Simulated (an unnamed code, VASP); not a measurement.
# Cross-check of W8Se (Se/W(110)) between VASP and the unnamed code, part 3 of 3

Wanted: the spread between two codes on one cell, functional and k mesh. Of the first pair: The structure shown is the start of the unnamed-code relaxation below; VASP solves that cell, so the two are compared at the walk's first step.

VASP 6.6.1 and the unnamed code.

So far. Step 4 (Comparison): The forces differ by 76 meV/Å r.m.s., which is 13.0 % of the r.m.s. force of 0.584 eV/Å (both taken over all components). Where the cell holds vacuum, a pressure given here is an average over it and none of the material. Step 5 (unnamed code: relaxation, PBE): This is the run of step 2 again, met here at its other cell.

### 6. VASP: single point, PBE, relaxed atoms in a fixed cell, pair 2

Level of this step: PBE, no spin polarisation; plane waves and PAW (W, Se) (VASP).

The same cell, functional, mesh and smearing now go to VASP, with its own data sets.

INCAR reads:

```
SYSTEM = W8Se
PREC = Accurate
ENCUT = 520
EDIFF = 1E-06
NELM = 120
ISMEAR = -1
SIGMA = 0.1
LREAL = .FALSE.
ALGO = Normal
GGA = PE
NBANDS = 72
LASPH = .TRUE.
LORBIT = 11
LWAVE = .FALSE.
LCHARG = .FALSE.
ISIF = 2
LDIPOL = .TRUE.
IDIPOL = 3
DIPOL = 0.5 0.5 0.469
LVHAR = .TRUE.
GGA_COMPAT = .FALSE.
NELMDL = -8
KPAR = 4
```

POSCAR reads:

```
W8Se
1.0
    4.4689148570     -3.1600000000      0.0000000000
    4.4689148570      3.1600000000      0.0000000000
    0.0000000000      0.0000000000     27.6599615893
W Se
16 2
Direct
    0.0000000000      0.0000000000      0.3253800614
    0.2500000000      0.2500000000      0.4061631609
    0.0000000000      0.0000000000      0.4889794183
    0.2500000000      0.2500000000      0.5699674992
    0.0000000000      0.5000000000      0.3253800614
    0.2500000000      0.7500000000      0.4061631609
    0.0000000000      0.5000000000      0.4869288068
    0.2500000000      0.7500000000      0.5675233929
    0.5000000000      0.0000000000      0.3253800614
    0.7500000000      0.2500000000      0.4061631609
    0.5000000000      0.0000000000      0.4869288068
    0.7500000000      0.2500000000      0.5675233929
    0.5000000000      0.5000000000      0.3253800614
    0.7500000000      0.7500000000      0.4061631609
    0.5000000000      0.5000000000      0.4889794183
    0.7500000000      0.7500000000      0.5699674992
    0.2500000000      0.2500000000      0.6566417840
    0.7500000000      0.7500000000      0.6566417840
```

KPOINTS reads:

```
Automatic mesh
0
Gamma
6 6 1
0 0 0
```

Potentials, in the order of the species: W and Se (PBE family, release 64).

Run with:

```bash
$ mpirun -np 4 vasp_std
```

Output:

```text
[banner, memory and clock lines left out]
running    4 mpi-ranks, on    1 nodes
[...]
[... a notice as in an earlier step ...]

 LDA part: xc-table for (Slater+PW92), standard interpolation
 POSCAR, INCAR and KPOINTS ok, starting setup
[...]
entering main loop
       N       E                     dE             d eps       ncg     rms          rms(c)
DAV:   1     0.593475231497E+03    0.59348E+03   -0.39994E+04  1872   0.119E+03
DAV:   2    -0.134402321342E+03   -0.72788E+03   -0.69105E+03  2720   0.256E+02
DAV:   3    -0.212711523787E+03   -0.78309E+02   -0.75365E+02  2192   0.809E+01
DAV:   4    -0.218246544083E+03   -0.55350E+01   -0.54185E+01  2976   0.189E+01
[...]
DAV:  33    -0.206268788410E+03   -0.65403E-05   -0.39786E-07  1368   0.233E-03    0.256E-03
DAV:  34    -0.206268793645E+03   -0.52347E-05   -0.49635E-07  1496   0.142E-03    0.120E-03
DAV:  35    -0.206268794314E+03   -0.66901E-06   -0.10011E-07  1256   0.102E-03
   1 F= -.20626879E+03 E0= -.20606555E+03  d E =-.406484E+00
```

Hardware: 4 MPI ranks of AMD EPYC 7R43 (Zen 3), shared host.

Parts of OUTCAR (step 6):

```text
  Total      -13.4980176    -15.7014640     -7.7416909      0.0000000      0.0000000      0.0000000
  in kB      -27.6827889    -32.2017890    -15.8772644      0.0000000      0.0000000      0.0000000
  external PRESSURE =     -25.2539474 kB  Pullay stress =       0.0000000 kB

 POSITION                                       TOTAL-FORCE (eV/Angst)
 -----------------------------------------------------------------------------------
      0.00000      0.00000      9.00000         0.000000      0.000000      0.594700
      2.23446      0.00000     11.23446        -0.000000      0.000000     -0.237738
      0.00000      0.00000     13.52515        -0.000000      0.000000      0.089719
      2.23446      0.00000     15.76528        -0.000000      0.000000     -0.103734
      2.23446      1.58000      9.00000         0.000000      0.000000      0.445212
      4.46891      1.58000     11.23446         0.000000      0.000000     -0.525910
      2.23446      1.58000     13.46843        -0.000000      0.000000     -0.020006
      4.46891      1.58000     15.69768         0.000000      0.000000     -0.205377
      2.23446     -1.58000      9.00000         0.000000      0.000000      0.445212
      4.46891     -1.58000     11.23446         0.000000      0.000000     -0.525910
      2.23446     -1.58000     13.46843        -0.000000      0.000000     -0.020006
      4.46891     -1.58000     15.69768         0.000000      0.000000     -0.205377
      4.46891      0.00000      9.00000         0.000000      0.000000      0.594700
      6.70337      0.00000     11.23446        -0.000000      0.000000     -0.237738
[...]
-----------------------------------------------------------------------------------
    total drift:                                0.000000     -0.000000     -0.000898

  FREE ENERGIE OF THE ION-ELECTRON SYSTEM (eV)
  ---------------------------------------------------
  free  energy   TOTEN  =      -206.2687943138 eV

  energy  without entropy=     -205.8623104933  energy(sigma->0) =     -206.06555240

[... 2 parts as in an earlier step ...]

[... 1 further part left out ...]
[key lines of the parts left out:]
E-fermi :  -0.2459
```

### 7. Differences

What differs besides the data sets and the points named for the pairs above, as far as they apply: the data sets hold 256 valence electrons in the unnamed code (on its default PAW (the set named soft_2) files) and 108 in VASP. Total energies have different zeros and are not compared.

Both answers:

```
                                   quantity  unnamed  VASP  difference
 work function, lower of the two faces (eV)    4.88  4.89       -0.02
work function, higher of the two faces (eV)    5.08  5.08        0.00
```

Forces on 9 of the 18 atoms, those with the largest forces and the largest differences (eV/Å; atoms numbered as in POSCAR):

```
atom       unnamed x, y, z          VASP x, y, z
  W1   0.000, 0.000, 0.415   0.000, 0.000, 0.595
  W5   0.000, 0.000, 0.270   0.000, 0.000, 0.445
  W6  0.000, 0.000, -0.470  0.000, 0.000, -0.526
  W8   0.000, 0.000, 0.002  0.000, 0.000, -0.205
  W9   0.000, 0.000, 0.270   0.000, 0.000, 0.445
 W10  0.000, 0.000, -0.470  0.000, 0.000, -0.526
 W12   0.000, 0.000, 0.002  0.000, 0.000, -0.205
 W13   0.000, 0.000, 0.415   0.000, 0.000, 0.595
 W14  0.000, 0.000, -0.215  0.000, 0.000, -0.238
```

The forces differ by 70 meV/Å r.m.s., which is 37.2 % of the r.m.s. force of 0.187 eV/Å (both taken over all components). Where the cell holds vacuum, a pressure given here is an average over it and none of the material.

### 8. What came out

```json
{"r.m.s. force difference (single point, PBE, start cell, pair 1)": "13 % of the r.m.s. force", "r.m.s. force difference (single point, PBE, relaxed atoms in a fixed cell, pair 2)": "70 meV/Å"}
```

What this shows: The r.m.s. force difference is 70 meV/Å (single point, PBE, relaxed atoms in a fixed cell, pair 2), beyond the 12 meV/Å picked in this series as the mark of a large difference. The data sets hold unlike numbers of valence electrons (256 in the unnamed code and 108 in VASP), so part of the differences may come from the potentials. What causes the difference of the single point, PBE, start cell, pair 1 pair stays open here. What causes the difference of the single point, PBE, relaxed atoms in a fixed cell, pair 2 pair stays open here. How closely two codes agree says nothing of how well the functional describes the real material.

[Lines on the potential files, build, host, timing and source positions are cut from VASP's logs without a mark.]

[Logs are printed without paths, hosts, clocks, repeated set-up lines and the standing remarks that a program may print on its own settings, such as how far it seeks lower states.]

[Hosts, paths, dates, database ids (printed as entryN), source tags and the programs' standing remarks are cut or masked in the printed files.]

[VASP runs that did not converge can be left out without a line of their own.]
